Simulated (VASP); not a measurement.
All values below come from r2SCAN meta-GGA, VASP's PBE PAW potentials (set 64) (plane waves; VASP).

VASP input:

File POSCAR:
```
HgS
9.6506390
  0.2200508015  -0.3811391352   0.0000000000
  0.2200508015   0.3811391352   0.0000000000
  0.0000000000   0.0000000000   1.0000000416
Hg S
3 3
Cart
  0.1624280960  -0.2813336902   0.6666670277
  0.1624280960   0.2813336902   0.3333330139
  0.1152454112  -0.0000000000   0.0000000000
  0.3251405912   0.1991182961   0.1666670069
  0.3251405912  -0.1991182961   0.8333330347
  0.2299220237  -0.0000000000   0.5000000208
```

### KPOINTS_OPT
```
k-points along high-symmetry lines
6
Line-mode
Reciprocal
  0.000000   0.000000   0.000000 ! GAMMA
  0.500000   0.000000   0.000000 ! M

  0.500000   0.000000   0.000000 ! M
  0.333333   0.333333   0.000000 ! K

  0.333333   0.333333   0.000000 ! K
  0.000000   0.000000   0.000000 ! GAMMA

  0.000000   0.000000   0.000000 ! GAMMA
  0.000000   0.000000   0.500000 ! A

  0.000000   0.000000   0.500000 ! A
  0.500000   0.000000   0.500000 ! L

  0.500000   0.000000   0.500000 ! L
  0.333333   0.333333   0.500000 ! H

  0.333333   0.333333   0.500000 ! H
  0.000000   0.000000   0.500000 ! A

  0.500000   0.000000   0.500000 ! L
  0.500000   0.000000   0.000000 ! M

  0.333333   0.333333   0.500000 ! H
  0.333333   0.333333   0.000000 ! K
```

File KPOINTS:
```
Automatic mesh
0
gamma
  7 7 3
0 0 0
```

### INCAR
```
ALGO  =  Normal
EDIFF  =  1E-7
ENCUT  =  400
ISIF  =  2
ISMEAR  =  -5
LASPH  =  .TRUE.
LCHARG  =  .FALSE.
LEFG  =  .TRUE.
LMAXMIX  =  6
LMIXTAU  =  .TRUE.
LORBIT  =  11
LREAL  =  .FALSE.
LWAVE  =  .FALSE.
METAGGA  =  R2SCAN
NEDOS  =  601
NELM  =  100
PREC  =  Accurate
SYSTEM  =  HgS
```

POTCAR, in this order: Hg S (PBE.64 set). Program: vasp_std.

The run wrote:

**OSZICAR**
```
       N       E                     dE             d eps       ncg     rms          rms(c)
DAV:   1     0.177327114368E+03    0.17733E+03   -0.23027E+04  1280   0.128E+03
DAV:   2    -0.170209949362E+03   -0.34754E+03   -0.34098E+03  1432   0.336E+02
DAV:   3    -0.190432128885E+03   -0.20222E+02   -0.20122E+02  1576   0.798E+01
DAV:   4    -0.190679176903E+03   -0.24705E+00   -0.24682E+00  1392   0.919E+00
DAV:   5    -0.190683425596E+03   -0.42487E-02   -0.42482E-02  1592   0.118E+00    0.170E+01
DAV:   6    -0.180179058315E+03    0.10504E+02   -0.11826E+01  1448   0.373E+01    0.164E+01
DAV:   7    -0.177400300188E+03    0.27788E+01   -0.13112E+00  1376   0.803E+00    0.112E+01
DAV:   8    -0.175063262113E+03    0.23370E+01   -0.58460E-01  1280   0.509E+00    0.163E+00
DAV:   9    -0.172904297940E+03    0.21590E+01   -0.86395E-01  1312   0.586E+00    0.118E+00
DAV:  10    -0.172891114543E+03    0.13183E-01   -0.27312E-02  1560   0.794E-01    0.128E+00
DAV:  11    -0.172806675898E+03    0.84439E-01   -0.10163E-02  1328   0.796E-01    0.142E+00
DAV:  12    -0.172816115845E+03   -0.94399E-02   -0.33873E-04  1576   0.116E-01    0.140E+00
DAV:  13    -0.172974905999E+03   -0.15879E+00   -0.40158E-02  1280   0.120E+00    0.117E+00
DAV:  14    -0.173375299753E+03   -0.40039E+00   -0.30229E-01  1376   0.284E+00    0.709E-01
DAV:  15    -0.173389176937E+03   -0.13877E-01   -0.21209E-02  1512   0.760E-01    0.790E-01
DAV:  16    -0.173388755144E+03    0.42179E-03   -0.28914E-03  1392   0.265E-01    0.604E-01
DAV:  17    -0.173388531063E+03    0.22408E-03   -0.28152E-03  1304   0.351E-01    0.452E-01
DAV:  18    -0.173389811960E+03   -0.12809E-02   -0.62803E-04  1280   0.173E-01    0.439E-01
DAV:  19    -0.173389669884E+03    0.14208E-03   -0.57657E-05  1424   0.633E-02    0.481E-01
DAV:  20    -0.173390095296E+03   -0.42541E-03   -0.19231E-04  1312   0.826E-02    0.532E-01
DAV:  21    -0.173390119349E+03   -0.24054E-04   -0.20057E-05  1568   0.235E-02    0.561E-01
DAV:  22    -0.173390125721E+03   -0.63721E-05   -0.56656E-07  1200   0.455E-03    0.565E-01
DAV:  23    -0.173390141325E+03   -0.15604E-04   -0.87953E-07  1296   0.667E-03    0.574E-01
DAV:  24    -0.173390065062E+03    0.76263E-04   -0.22267E-05  1424   0.262E-02    0.514E-01
DAV:  25    -0.173389977963E+03    0.87098E-04   -0.28321E-05  1480   0.319E-02    0.438E-01
DAV:  26    -0.173389967974E+03    0.99890E-05   -0.11844E-05  1288   0.231E-02    0.393E-01
DAV:  27    -0.173389868856E+03    0.99118E-04   -0.82691E-05  1432   0.608E-02    0.246E-01
DAV:  28    -0.173389818684E+03    0.50172E-04   -0.78787E-05  1480   0.434E-02    0.131E-01
DAV:  29    -0.173389800584E+03    0.18100E-04   -0.16627E-05  1560   0.199E-02    0.768E-02
DAV:  30    -0.173389808852E+03   -0.82679E-05   -0.29674E-05  1488   0.266E-02    0.206E-02
DAV:  31    -0.173389805757E+03    0.30947E-05   -0.41201E-06  1464   0.110E-02    0.356E-03
DAV:  32    -0.173389805480E+03    0.27754E-06   -0.26721E-07  1104   0.293E-03    0.242E-03
DAV:  33    -0.173389807204E+03   -0.17247E-05   -0.64086E-08   792   0.214E-03    0.152E-03
DAV:  34    -0.173389805865E+03    0.13399E-05   -0.14356E-07   728   0.190E-03    0.901E-04
DAV:  35    -0.173389806686E+03   -0.82154E-06   -0.20414E-08   640   0.100E-03    0.524E-04
DAV:  36    -0.173389806628E+03    0.58185E-07   -0.52659E-09   640   0.513E-04
   1 F= -.17338981E+03 E0= -.17338981E+03  d E =0.000000E+00
       N       E                     dE             ncg
       N       E                     dE             ncg
       N       E                     dE             ncg
```

OUTCAR:
```
------------------------ aborting loop because EDIFF is reached ----------------------------------------
  FORCE on cell =-STRESS in cart. coord.  units (eV):
  Direction    XX          YY          ZZ          XY          YZ          ZX
  --------------------------------------------------------------------------------------
  Total        0.1057489      0.1057489     -0.0219770      0.0000000     -0.0000000      0.0000000
  in kB        1.1237809      1.1237807     -0.2335471      0.0000000     -0.0000000      0.0000000
  external PRESSURE =       0.6713382 kB  Pullay stress =       0.0000000 kB
  volume of cell :      150.77
      direct lattice vectors                 reciprocal lattice vectors
     2.123630847 -3.678236203  0.000000000     0.235445817 -0.135934718  0.000000000
     2.123630847  3.678236203  0.000000000     0.235445817  0.135934718  0.000000000
     0.000000000  0.000000000  9.650639402     0.000000000  0.000000000  0.103620077
 POSITION                                       TOTAL-FORCE (eV/Angst)
 -----------------------------------------------------------------------------------
      1.56753     -2.71505      6.43376         0.005377     -0.009314     -0.000000
      1.56753      2.71505      3.21688         0.005377      0.009314      0.000000
      1.11219      0.00000      0.00000        -0.010754      0.000000      0.000000
      1.01418     -1.75662      1.60844        -0.002282      0.003952     -0.000000
      1.01418      1.75662      8.04220        -0.002282     -0.003952      0.000000
      2.21889      0.00000      4.82532         0.004563      0.000000      0.000000
 -----------------------------------------------------------------------------------
    total drift:                               -0.001473     -0.001665     -0.000001
  FREE ENERGIE OF THE ION-ELECTRON SYSTEM (eV)
  ---------------------------------------------------
  free  energy   TOTEN  =      -173.3898066280 eV

  energy  without entropy=     -173.3898066280  energy(sigma->0) =     -173.38980663

 total charge

# of ion       s       p       d       tot
------------------------------------------
    1        0.779   0.338   9.353  10.470
    2        0.779   0.338   9.353  10.470
    3        0.779   0.338   9.353  10.470
    4        1.340   2.336   0.000   3.676
    5        1.340   2.336   0.000   3.676
    6        1.340   2.336   0.000   3.676
--------------------------------------------------
tot          6.355   8.022  28.059  42.436

 Electric field gradients after diagonalization (V/A^2)
 (convention: |V_zz| > |V_xx| > |V_yy|)
----------------------------------------------------------------------
 ion       V_xx      V_yy      V_zz     asymmetry (V_yy - V_xx)/ V_zz
----------------------------------------------------------------------
   1     386.671   353.753  -740.424       0.044
   2     386.671   353.753  -740.424       0.044
   3     386.672   353.753  -740.425       0.044
   4     101.192    37.695  -138.886       0.457
   5     101.192    37.695  -138.886       0.457
   6     101.192    37.695  -138.887       0.457
```
(Selected blocks of OUTCAR.)

File OUTCAR:
```
 val. band max:        1.4199231317   @ k =   0.0000   0.0000   0.3333

 cond. band min:       3.2323507139   @ k =   0.0000   0.0000   0.0000


 Fermi energy:         1.4340229496

 k-point     1 :       0.0000    0.0000    0.0000
  band No.  band energies     occupation
      1     -12.0907      2.00000
      2     -11.1614      2.00000
      3     -11.1614      2.00000
      4      -5.8628      2.00000
      5      -5.8627      2.00000
      6      -5.3894      2.00000
      7      -5.3264      2.00000
      8      -5.3264      2.00000
      9      -5.0720      2.00000
     10      -4.9373      2.00000
     11      -4.8467      2.00000
     12      -4.8467      2.00000
     13      -4.6463      2.00000
     14      -4.6463      2.00000
     15      -4.5805      2.00000
     16      -4.5805      2.00000
     17      -4.5138      2.00000
     18      -4.4942      2.00000
     19      -2.5473      2.00000
     20      -2.5473      2.00000
     21      -0.2966      2.00000
     22       0.0003      2.00000
     23       0.0817      2.00000
     24       0.0817      2.00000
     25       1.1625      2.00000
     26       1.3931      2.00000
     27       1.3931      2.00000
     28       3.2324      0.00000
     29       5.2023      0.00000
     30       5.2023      0.00000
     31       6.6533      0.00000
     32       6.6534      0.00000

 k-point     2 :       0.1429    0.0000    0.0000
  band No.  band energies     occupation
      1     -12.0091      2.00000
      2     -11.1541      2.00000
      3     -11.1290      2.00000
      4      -5.8951      2.00000
      5      -5.8733      2.00000
      6      -5.3541      2.00000
      7      -5.2891      2.00000
      8      -5.2282      2.00000
      9      -5.0596      2.00000
     10      -4.9064      2.00000
     11      -4.8278      2.00000
     12      -4.8262      2.00000
     13      -4.6539      2.00000
     14      -4.6402      2.00000
     15      -4.6027      2.00000
     16      -4.5641      2.00000
...
```

The path is coarsely sampled, so an indirect gap can come out somewhat too large. Unless said otherwise, spin-orbit coupling is left out, though it shifts the bands of the heavy elements here.

The compound is HgS in the cinnabar structure. It was relaxed first, which changed the volume by +7 %.
